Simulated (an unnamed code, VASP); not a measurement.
# Al19As19H30 (AlAs wire along [111], 38 atoms a period, H-terminated) in two plane-wave programs, part 2 of 2

One calculation is typed for both programs; each brings its own data sets. How far apart do they land? The structure shown is the start of the unnamed-code relaxation below; VASP solves that cell, so the two are compared at the walk's first step.

VASP 6.6.1 and the unnamed code.

So far: Set-up; the unnamed code: relaxation, PBE.

## Step 3: VASP: single point, PBE, start cell

Level of this step: PBE; plane waves and PAW (Al, As, H) (VASP).

The same cell, functional, mesh and smearing now go to VASP, with its own data sets.

Lines of VASP's logs that name or quote its potential files are left out.

Contents of INCAR:

```
SYSTEM = Al19As19H30
PREC = Accurate
ENCUT = 400
EDIFF = 1E-06
NELM = 120
ISMEAR = -1
SIGMA = 0.05
LREAL = Auto
ALGO = Normal
GGA = PE
NBANDS = 144
LORBIT = 11
LWAVE = .FALSE.
LCHARG = .FALSE.
ISIF = 2
LASPH = .TRUE.
GGA_COMPAT = .FALSE.
EFERMI = MIDGAP
KPAR = 4
```

Contents of POSCAR:

```
Al19As19H30
1.0
   17.4670000000      0.0000000000      0.0000000000
    0.0000000000     19.0990000000      0.0000000000
    0.0000000000      0.0000000000      9.9246510000
Al As H
19 19 30
Direct
    0.2680356100      0.6229644484      0.0000000000
    0.3840178050      0.4392431017      0.0000000000
    0.5000000000      0.6229644484      0.0000000000
    0.2680356100      0.3780026703      0.3333333333
    0.3840178050      0.5617240170      0.3333333333
    0.5000000000      0.3780026703      0.3333333333
    0.5000000000      0.7454453636      0.3333333333
    0.6159821950      0.5617240170      0.3333333333
    0.7319643900      0.3780026703      0.3333333333
    0.2680356100      0.5004835855      0.6666666667
    0.3840178050      0.3167622389      0.6666666667
    0.3840178050      0.6842049322      0.6666666667
    0.5000000000      0.5004835855      0.6666666667
    0.6159821950      0.6842049322      0.6666666667
    0.6159821950      0.3167622389      0.6666666667
    0.7319643900      0.5004835855      0.6666666667
    0.5000000000      0.2555217551      0.0000000000
    0.6159821950      0.4392431017      0.0000000000
    0.7319643900      0.6229644484      0.0000000000
    0.2680356100      0.6229644484      0.2500000252
    0.3840178050      0.4392431017      0.2500000252
    0.5000000000      0.2555217551      0.2500000252
    0.5000000000      0.6229644484      0.2500000252
    0.6159821950      0.4392431017      0.2500000252
    0.7319643900      0.6229644484      0.2500000252
    0.2680356100      0.3780026703      0.5833333585
    0.3840178050      0.5617240170      0.5833333585
    0.5000000000      0.3780026703      0.5833333585
    0.5000000000      0.7454453636      0.5833333585
    0.6159821950      0.5617240170      0.5833333585
    0.7319643900      0.3780026703      0.5833333585
    0.2680356100      0.5004835855      0.9166666919
    0.3840178050      0.3167622389      0.9166666919
    0.3840178050      0.6842049322      0.9166666919
    0.5000000000      0.5004835855      0.9166666919
    0.6159821950      0.6842049322      0.9166666919
    0.6159821950      0.3167622389      0.9166666919
    0.7319643900      0.5004835855      0.9166666919
    0.1946458465      0.4167536520      0.2806027134
    0.2680356100      0.3005007068      0.2806027134
    0.4266101792      0.7841963454      0.2806027134
    0.5733898208      0.7841963454      0.2806027134
    0.7319643900      0.3005007068      0.2806027134
    0.8053541535      0.4167536520      0.2806027134
    0.1955806950      0.5847071051      0.3020588835
    0.2680356100      0.6994791350      0.3020588835
    0.4275450850      0.2172644117      0.3020588835
    0.5724549150      0.2172644117      0.3020588835
    0.7319643900      0.6994791350      0.3020588835
    0.8044193050      0.5847071051      0.3020588835
    0.1946458465      0.5392345673      0.6139360467
    0.3106279842      0.7229559139      0.6139360467
    0.3840178050      0.2392602230      0.6139360467
    0.6159821950      0.2392602230      0.6139360467
    0.6893720158      0.7229559139      0.6139360467
    0.8053541535      0.5392345673      0.6139360467
    0.1955806950      0.3397453270      0.6353922168
    0.5000000000      0.8219600503      0.6353922168
    0.8044193050      0.3397453270      0.6353922168
    0.1946458465      0.6617154301      0.9472693801
    0.5000000000      0.1780197916      0.9472693801
    0.8053541535      0.6617154301      0.9472693801
    0.1955806950      0.4622262422      0.9687256509
    0.3115628900      0.2785048955      0.9687256509
    0.3840178050      0.7607196188      0.9687256509
    0.6159821950      0.7607196188      0.9687256509
    0.6884371100      0.2785048955      0.9687256509
    0.8044193050      0.4622262422      0.9687256509
```

Contents of KPOINTS:

```
Automatic mesh
0
Gamma
1 1 9
0 0 0
```

Potentials, in the order of the species: Al, As and H (PBE family, release 64).

Started as:

```sh
$ mpirun -np 8 vasp_std
```

Numbers of over 12 decimals in the logs are rounded to 6 here.

The log of the run:

```text
[banner, memory and clock lines left out]
running    8 mpi-ranks, on    1 nodes
[...]
|                                                                             |
|           W    W    AA    RRRRR   N    N  II  N    N   GGGG   !!!           |
|           W    W   A  A   R    R  NN   N  II  NN   N  G    G  !!!           |
|           W    W  A    A  R    R  N N  N  II  N N  N  G       !!!           |
|           W WW W  AAAAAA  RRRRR   N  N N  II  N  N N  G  GGG   !            |
|           WW  WW  A    A  R   R   N   NN  II  N   NN  G    G                |
|           W    W  A    A  R    R  N    N  II  N    N   GGGG   !!!           |
|                                                                             |
|     For optimal performance we recommend to set                             |
|       NCORE = 2 up to number-of-cores-per-socket                            |
|     NCORE specifies how many cores store one orbital (NPAR=cpu/NCORE).      |
|     This setting can greatly improve the performance of VASP for DFT.       |
|     The default, NCORE=1 might be grossly inefficient on modern             |
|     multi-core architectures or massively parallel machines. Do your        |
|     Unfortunately you need to use the default for GW and RPA                |
|     calculations (for HF NCORE is supported but not extensively tested      |
|     yet).                                                                   |
|                                                                             |

 LDA part: xc-table for (Slater+PW92), standard interpolation
 POSCAR, INCAR and KPOINTS ok, starting setup
[...]
entering main loop
       N       E                     dE             d eps       ncg     rms          rms(c)
DAV:   1     0.816295636153E+03    0.81630E+03   -0.46721E+04  1448   0.717E+02
DAV:   2    -0.143385610033E+03   -0.95968E+03   -0.92619E+03  2016   0.150E+02
DAV:   3    -0.275036989170E+03   -0.13165E+03   -0.13057E+03  1752   0.577E+01
DAV:   4    -0.280614947770E+03   -0.55780E+01   -0.55646E+01  1896   0.137E+01
[...]
DAV:  23    -0.266846039387E+03   -0.10794E-04   -0.34402E-07  1408   0.100E-03    0.625E-04
DAV:  24    -0.266846045697E+03   -0.63097E-05   -0.38956E-07  1224   0.805E-04    0.225E-04
DAV:  25    -0.266846046591E+03   -0.89383E-06   -0.10947E-07  1328   0.421E-04
   1 F= -.26684605E+03 E0= -.26684605E+03  d E =-.237675E-11
```

OUTCAR, selected parts (step 3):

```text
 POSITION                                       TOTAL-FORCE (eV/Angst)
 -----------------------------------------------------------------------------------
      4.68178     11.89800      0.00000        -0.425420      0.248449     -0.208705
      6.70764      8.38910      0.00000        -0.292215     -0.167106      0.403654
      8.73350     11.89800      0.00000         0.000000      0.338180      0.402908
      4.68178      7.21947      3.30822        -0.345108     -0.198087     -0.181114
      6.70764     10.72837      3.30822         0.480179     -0.276481      0.311527
      8.73350      7.21947      3.30822         0.000000      0.554017      0.310109
      8.73350     14.23726      3.30822         0.000000      0.397496     -0.177472
     10.75936     10.72837      3.30822        -0.480179     -0.276481      0.311527
     12.78522      7.21947      3.30822         0.345108     -0.198087     -0.181114
      4.68178      9.55874      6.61643        -0.298981     -0.106802     -0.218446
      6.70764      6.04984      6.61643        -0.243755     -0.203071     -0.217986
      6.70764     13.06763      6.61643        -0.054068      0.315185     -0.217434
      8.73350      9.55874      6.61643         0.000000      0.001681     -0.412291
     10.75936     13.06763      6.61643         0.054068      0.315185     -0.217434
[...]
-----------------------------------------------------------------------------------
    total drift:                                0.000000     -0.013075      0.009323

  FREE ENERGIE OF THE ION-ELECTRON SYSTEM (eV)
  ---------------------------------------------------
  free  energy   TOTEN  =      -266.8460465906 eV

  energy  without entropy=     -266.8460465906  energy(sigma->0) =     -266.84604659

[... 2 further parts left out ...]
```

## Step 4: Comparison

Known differences besides the potentials themselves: the data sets hold 372 valence electrons in the unnamed code (on its PAW soft_1 files) and 182 in VASP; the cutoff is 420 eV in the unnamed code and 400 eV in VASP (PREC = Accurate, projectors in real space). Total energies have different zeros and are not compared.

Forces on 10 of the 68 atoms, those with the largest forces and the largest differences (eV/Å; atoms numbered as in POSCAR):

| atom | unnamed code x, y, z | VASP x, y, z |
| --- | --- | --- |
| Al6 | 0.000, 0.563, 0.313 | 0.000, 0.554, 0.310 |
| As20 | -0.004, 0.002, 0.100 | 0.054, -0.031, 0.054 |
| As25 | 0.004, 0.002, 0.100 | -0.054, -0.031, 0.054 |
| H45 | 0.453, 0.574, -0.034 | 0.394, 0.542, -0.009 |
| H46 | -0.271, -0.679, -0.034 | -0.272, -0.612, -0.010 |
| H47 | 0.724, 0.105, -0.034 | 0.667, 0.070, -0.010 |
| H48 | -0.724, 0.105, -0.034 | -0.667, 0.070, -0.010 |
| H49 | 0.271, -0.679, -0.034 | 0.272, -0.612, -0.010 |
| H50 | -0.453, 0.574, -0.034 | -0.394, 0.542, -0.009 |
| H58 | 0.000, -0.528, -0.170 | 0.000, -0.456, -0.145 |

The forces differ by 26 meV/Å r.m.s., which is 9.7 % of the r.m.s. force of 0.266 eV/Å (both taken over all components).

## Step 5: What came out

| Property | Result |
| --- | --- |
| r.m.s. force difference (single point, PBE, start cell) | 9.7 % of the r.m.s. force |

In words: The r.m.s. force difference is 9.7 % of the r.m.s. force (single point, PBE, start cell), beyond the 3 % picked in this series as the mark of a large difference. The data sets hold unlike numbers of valence electrons (372 in the unnamed code and 182 in VASP), so part of the differences may come from the potentials. What causes the difference of the single point, PBE, start cell pair stays open here. VASP runs on this material, other cells and data sets included, that failed, so that no pair exists: single point, PBE (timeout). Such differences can come from data sets, numerical settings and the points named under the comparisons, not from the functional's error against experiment.

[Lines on the potential files, build, host, timing and source positions are cut from VASP's logs without a mark.]

[Logs are printed without paths, hosts, clocks, repeated set-up lines and the standing remarks that a program may print on its own settings, such as how far it seeks lower states.]

[Hosts, paths, dates, database ids (printed as entryN), source tags and the programs' standing remarks are cut or masked in the printed files.]

[VASP runs that did not converge can be left out without a line of their own.]
